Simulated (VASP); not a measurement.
VASP runs on TlBr (space group Fm-3m) share one base input (LDA (Ceperley-Alder, Perdew-Zunger), plane waves, VASP's LDA PAW potentials (set 64)) and change the settings named in each case.

### KPOINTS
```
Automatic
0
Gamma
6 6 6
```

### INCAR
```
! general
SYSTEM =TlBr
PREC   =Accurate
ENCUT  =300   ! plane-wave cut-off (eV)
LREAL  =F   ! projection in real space or not
LASPH  =T

! electronic loop
EDIFF  =1E-6
NELM   =100   ! most electronic steps
ALGO   =Normal   ! blocked Davidson
LMAXMIX=4

! smearing
ISMEAR =0
SIGMA  =0.01   ! width (eV)

! ions
ISIF   =2

! output
LWAVE  =F
LCHARG =F
```

File POSCAR:
```
TlBr
1
    0.0000000000     3.3420400000     3.3420400000
    3.3420400000     0.0000000000     3.3420400000
    3.3420400000     3.3420400000     0.0000000000
Tl Br
1 1
Direct
  0.0000000000   0.0000000000   0.0000000000
  0.5000000000   0.5000000000   0.5000000000
```

POTCAR, in this order: Tl_d Br (LDA.64 set). Program: vasp_std.

| change | E(σ→0) (eV/atom) | pressure (GPa) | gap on the mesh (eV) |
|---|---|---|---|
| base run | -3.2269 | -2.51 | 1.93 |
| GGA = PS, POTCAR Tl_d Br (PBE.64 set) | ? | ? | ? |
| GGA_COMPAT = .FALSE., LNONCOLLINEAR = .TRUE., LSORBIT = .TRUE., MAGMOM = 0.0 0.0 0.0 0.0 0.0 0.0, program vasp_ncl | -3.3397 | -2.65 | 1.75 |
| KPOINTS 4×4×4 Γ-centred mesh | -3.2252 | -2.50 | 1.93 |

Question: Complete the blanks.

Answer: 
- GGA = PS, POTCAR Tl_d Br (PBE.64 set), E(σ→0) (eV/atom): -3.0123
- GGA = PS, POTCAR Tl_d Br (PBE.64 set), pressure (GPa): -1.24
- GGA = PS, POTCAR Tl_d Br (PBE.64 set), gap on the mesh (eV): 2.05

Energies of different potentials or functionals have different zeros. At this cut-off the stress carries a Pulay error, which pulls relaxed volumes low.

The structure comes from a computed database's TlBr entry (Fm-3m); how it stands against other phases isn't given here. The cell was not relaxed at this level, and it may have been scaled.
